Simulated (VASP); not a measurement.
# BIr (P6/mmm) in VASP: notebook, part 2 of 2

VASP 6.6.1. The steps go on from the part before.

### Step 3. Relaxation of cell and atoms, PBE

Contents of INCAR:

```
SYSTEM = BIr
PREC = Accurate
ENCUT = 500
EDIFF = 1E-7
ISMEAR = 0
SIGMA = 0.1
LREAL = .False.
LASPH = .True.
NELM = 120
ALGO = Normal
ISIF = 3
LWAVE = .False.
LCHARG = .False.
GGA = PE
IBRION = 2
NSW = 90
EDIFFG = -0.04
GGA_COMPAT = .False.
NELMIN = 4
```

Contents of KPOINTS:

```
regular mesh
0
Gamma
  6 6 4
  0 0 0
```

Contents of POSCAR:

```
BIr
1.0
    2.6427937700      0.0000000000      0.0000000000
   -1.3213968800      2.2887265400      0.0000000000
    0.0000000000      0.0000000000      4.3168160200
B Ir
1 1
Direct
    0.0000000000      0.0000000000      0.0000000000
    0.0000000000      0.0000000000      0.5000000000
```

Potentials or basis: VASP PAW PBE potentials, release 64 (B, Ir).

Launch:

```console
> cat potpaw_PBE.64/B/POTCAR potpaw_PBE.64/Ir/POTCAR > POTCAR
> mpirun -np 1 vasp_std > vasp.out
```

OUTCAR:

```text
SYSTEM = BIr
   PREC = Accurate
   ENCUT = 500
   EDIFF = 1E-7
   ISMEAR = 0
   LREAL = .False.
   LASPH = .True.
   NELM = 120
   ISIF = 3
   GGA = PE
   IBRION = 2
   NSW = 90
   EDIFFG = -0.04
   NELMIN = 4

 ion  position               nearest neighbor table
   1  0.000  0.000  0.000-   2 2.16   2 2.16
   2  0.000  0.000  0.500-   1 2.16   1 2.16

  LATTYP: Found a hexagonal cell.
 ALAT       =     2.6427937700
 C/A-ratio  =     1.6334290133

  Lattice vectors:

 A1 = (   2.6427937700,   0.0000000000,   0.0000000000)
 A2 = (  -1.3213968800,   2.2887265400,   0.0000000000)
 A3 = (   0.0000000000,   0.0000000000,   4.3168160200)

Analysis of symmetry for initial positions (statically):
=====================================================================
 Subroutine PRICEL returns:
 Original cell was already a primitive cell.

 Routine SETGRP: Setting up the symmetry group for a
 hexagonal supercell.

 Subroutine GETGRP returns: Found 24 space group operations
 (whereof 24 operations were pure point group operations)
 out of a pool of 24 trial point group operations.

The static configuration has the point symmetry D_6h.

Analysis of symmetry for dynamics (positions and initial velocities):
=====================================================================
 Subroutine PRICEL returns:
 Original cell was already a primitive cell.

 Routine SETGRP: Setting up the symmetry group for a
 hexagonal supercell.

 Subroutine GETGRP returns: Found 24 space group operations
 (whereof 24 operations were pure point group operations)
 out of a pool of 24 trial point group operations.

The dynamic configuration has the point symmetry D_6h.

 Subroutine INISYM returns: Found 24 space group operations
 (whereof 24 operations are pure point group operations),
 and found     1 'primitive' translations

----------------------------------------------------------------------------------------

                                     Primitive cell

  volume of cell :      26.1108

  direct lattice vectors                    reciprocal lattice vectors
     2.642793770  0.000000000  0.000000000     0.378387452  0.218462096  0.000000000
    -1.321396880  2.288726540  0.000000000     0.000000000  0.436924195  0.000000000
     0.000000000  0.000000000  4.316816020     0.000000000  0.000000000  0.231652217

  length of vectors
     2.642793770  2.642793766  4.316816020     0.436924194  0.436924195  0.231652217

  position of ions in fractional coordinates (direct lattice)
     0.000000000  0.000000000  0.000000000
     0.000000000  0.000000000  0.500000000

  ion indices of the primitive-cell ions
   primitive index   ion index
                 1           1
                 2           2

----------------------------------------------------------------------------------------

 KPOINTS: regular mesh

Automatic generation of k-mesh.
 Grid dimensions read from file:
 generate k-points for:    6    6    4

 Generating k-lattice:

  Cartesian coordinates                     Fractional coordinates (reciprocal lattice)
     0.063064575  0.036410349  0.000000000     0.166666667  0.000000000  0.000000000
     0.000000000  0.072820699  0.000000000     0.000000000  0.166666667  0.000000000
     0.000000000  0.000000000  0.057913054     0.000000000  0.000000000  0.250000000

  Length of vectors
     0.072820699  0.072820699  0.057913054

  Shift w.r.t. Gamma in fractional coordinates (k-lattice)
     0.000000000  0.000000000  0.000000000

 Subroutine IBZKPT returns following result:
 ===========================================

 Found     21 irreducible k-points:

 Following reciprocal coordinates:
            Coordinates               Weight
  0.000000  0.000000  0.000000      1.000000
  0.166667  0.000000  0.000000      6.000000
  0.333333 -0.000000  0.000000      6.000000
  0.500000  0.000000  0.000000      3.000000
  0.166667  0.166667  0.000000      6.000000
  0.333333  0.166667  0.000000     12.000000
[... 13 lines left out ...]
  0.333333  0.166667  0.500000     12.000000
  0.333333  0.333333  0.500000      2.000000
   k-points           NKPTS =     21   k-points in BZ     NKDIM =     21   number of bands    NBANDS=     10
   number of dos      NEDOS =    301   number of ions     NIONS =      2
   total plane-waves  NPLWV =  12800
   dimension x,y,z NGX =    20 NGY =   20 NGZ =   32
   dimension x,y,z NGXF=    40 NGYF=   40 NGZF=   64
   ions per type =               1   1
   NGX,Y,Z   is equivalent  to a cutoff of  12.58, 12.58, 12.32 a.u.
   NGXF,Y,Z  is equivalent  to a cutoff of  25.16, 25.16, 24.65 a.u.
 SYSTEM =  BIr
   PREC   = accura    normal or accurate (medium, high low for compatibility)
   ISTART =      0    job   : 0-new  1-cont  2-samecut
   ICHARG =      2    charge: 1-file 2-atom 10-const
   ISPIN  =      1    spin polarized calculation?
   LNONCOLLINEAR =      F non collinear calculations
   LSORBIT =      F    spin-orbit coupling
   LASPH  =      T    aspherical Exc in radial PAW
   ENCUT  =  500.0 eV  36.75 Ry    6.06 a.u.   4.82  4.82  7.87*2*pi/ulx,y,z
   NELM   =    120;   NELMIN=  4; NELMDL= -5     # of ELM steps
   EDIFF  = 0.1E-06   stopping-criterion for ELM
   LREAL  =      F    real-space projection
   EDIFFG = -.4E-01   stopping-criterion for IOM
   NSW    =     90    number of steps for IOM
   IBRION =      2    ionic relax: 0-MD 1-quasi-New 2-CG
   NFREE  =      1    steps in history (QN), initial steepest desc. (CG)
   ISIF   =      3    stress and relaxation
   ISYM   =      2    0-nonsym 1-usesym 2-fastsym
   POTIM  = 0.5000    time-step for ionic-motion
   TEBEG  =    0.0;   TEEND  =   0.0 temperature during run
   PSTRESS=    0.0 pullay stress
   NELECT =      12.0000    total number of electrons
   NUPDOWN=      -1.0000    fix difference up-down
   EMIN   =  10.00;   EMAX   =-10.00  energy-range for DOS
   EFERMI =   0.00;   METHOD = LEGACY
   ISMEAR =     0;   SIGMA  =   0.10  broadening in eV -4-tet -1-fermi 0-gaus
   EFERMI_NEDOS =   21; number of points for ismear=-14 and -15
   IALGO  =     38    algorithm
   IMIX   =      4    mixing-type and parameters
     AMIX     =   0.40;   BMIX     =  1.00
     AMIX_MAG =   1.60;   BMIX_MAG =  1.00
  volume/ion in A,a.u.               =      13.06        88.10
  Fermi-wavevector in a.u.,A,eV,Ry     =   1.263364  2.387411 21.716088  1.596087
  Thomas-Fermi vector in A             =   2.396724
   LORBIT       =      0    0 simple, 1 ext, 2 COOP (PROOUT), +10 PAW based schemes
   GGA     = PE    functional components
   LHFCALC =     F    Hartree Fock is set to
   AEXX    =    0.0000 exact exchange contribution
   IVDW    =     0    specifies the selected vdW correction
   LEPSILON=     F    determine dielectric tensor
   LRPA    =     F    only Hartree local field effects (RPA)
 conjugate gradient relaxation of ions
 non-spin polarized calculation
 Gauss-broadening in eV      SIGMA  =   0.10
  energy-cutoff  :      500.00
  volume of cell :       26.11
 maximum number of plane-waves:       681
 NGX is ok and might be reduce to    20
   NGX =  9   NGY =  9   NGZ = 15

--------------------------------------- Ionic step        1  -------------------------------------------

 number of electron      12.0000001 magnetization

 Free energy of the ion-electron system (eV)
  ---------------------------------------------------
  ext. energy  EPLUGINS =         0.00000000
  ---------------------------------------------------
  free energy    TOTEN  =       -13.47746726 eV

  energy without entropy =      -13.46906703  energy(sigma->0) =      -13.47326715

------------------------ aborting loop because EDIFF is reached ----------------------------------------

  FORCE on cell =-STRESS in cart. coord.  units (eV):
  Direction    XX          YY          ZZ          XY          YZ          ZX
  --------------------------------------------------------------------------------------
  -------------------------------------------------------------------------------------
  Total        2.3574201      2.3574201     -5.5368107      0.0000000      0.0000000     -0.0000000
  in kB      144.6528018    144.6528016   -339.7422309      0.0000003      0.0000000     -0.0000000
  external PRESSURE =     -16.8122092 kB  Pullay stress =       0.0000000 kB
[... 165 lines left out ...]
  energy  without entropy=      -13.7744290587  energy(sigma->0) =      -13.77738307

--------------------------------------- Ionic step        6  -------------------------------------------

 number of electron      12.0000002 magnetization

 Free energy of the ion-electron system (eV)
  ---------------------------------------------------
  ext. energy  EPLUGINS =         0.00000000
  ---------------------------------------------------
  free energy    TOTEN  =       -13.80670401 eV

  energy without entropy =      -13.80104491  energy(sigma->0) =      -13.80387446

 E-fermi :   5.9158     XC(G=0): -11.9894

 val. band max:        5.7677652526   @ k =   0.0000   0.0000   0.0000
 cond. band min:       5.9580120066   @ k =   0.1667   0.1667   0.2500
 fundamental gap:      0.1902467540
 Fermi energy:         5.9158065648

 k-point     1 :       0.0000    0.0000    0.0000
  band No.  band energies     occupation
      1      -4.6746      2.00000
      2      -0.4368      2.00000
      3       3.3181      2.00000
      4       3.3181      2.00000
      5       4.5895      2.00000
      6       5.7678      1.96371
      7       5.7678      1.96371
      8      11.0188      0.00000
      9      12.4503      0.00000
     10      12.4503      0.00000
[... 287 lines left out ...]
  FREE ENERGIE OF THE ION-ELECTRON SYSTEM (eV)
  ---------------------------------------------------
  free  energy   TOTEN  =       -13.8067040101 eV

  energy  without entropy=      -13.8010449067  energy(sigma->0) =      -13.80387446

 reached required accuracy - stopping structural energy minimisation
```

Run time: 51 s. Hardware: 1 thread of Intel Xeon 8481C, shared host; peak memory 0.15 GiB.

What came out:

| Quantity | Value |
| --- | --- |
| Free energy | -13.8067 eV |
| Relaxed volume | 13.38 Å³/atom |
| Relaxed cell | a = 2.762 Å, b = 2.762 Å, c = 4.050 Å, α = 90.00°, β = 90.00°, γ = 120.00° |
| Space group after relaxing (to 0.1 Å) | P6/mmm (No. 191) |
| Energy gained by relaxing | 164.6 meV/atom |
| Ionic steps | 6 |
| Pressure after relaxing | 0.0 GPa |
| Band gap on the k mesh | zero (bands 6 and 7 overlap by 2.42 eV) |

Step by step:
| step | energy change (eV) | largest force (eV/Å) | pressure (GPa) | volume (Å³) |
| --- | --- | --- | --- | --- |
| 1 | 0.0000 | 0.0000 | -1.68 | 26.11 |
| 2 | 0.2102 | 0.0000 | 28.62 | 25.27 |
| 3 | -0.3041 | 0.0000 | 7.00 | 25.79 |
| 4 | -0.3054 | 0.0000 | 7.70 | 25.77 |
| 5 | -0.3029 | 0.0000 | -6.95 | 27.86 |
| 6 | -0.3292 | 0.0000 | -0.05 | 26.76 |

Final structure:
```cif
data_structure
_symmetry_space_group_name_H-M 'P 1'
_symmetry_Int_Tables_number 1
_cell_length_a 2.7621
_cell_length_b 2.7621
_cell_length_c 4.0499
_cell_angle_alpha 90.000
_cell_angle_beta 90.000
_cell_angle_gamma 120.000
_cell_volume 26.76
loop_
_atom_site_label
_atom_site_type_symbol
_atom_site_fract_x
_atom_site_fract_y
_atom_site_fract_z
_atom_site_occupancy
B1 B 0.00000 0.00000 0.00000 1
Ir1 Ir 0.00000 0.00000 0.50000 1
```

Caveat: the k points lie up to 0.44 Å⁻¹ apart in the final cell, too coarse for converged energies and pressures of a metal; spin-orbit coupling is left out, which moves the levels of the heavy elements.

The gap in the log of VASP goes by the Fermi energy; the results here count the filled bands.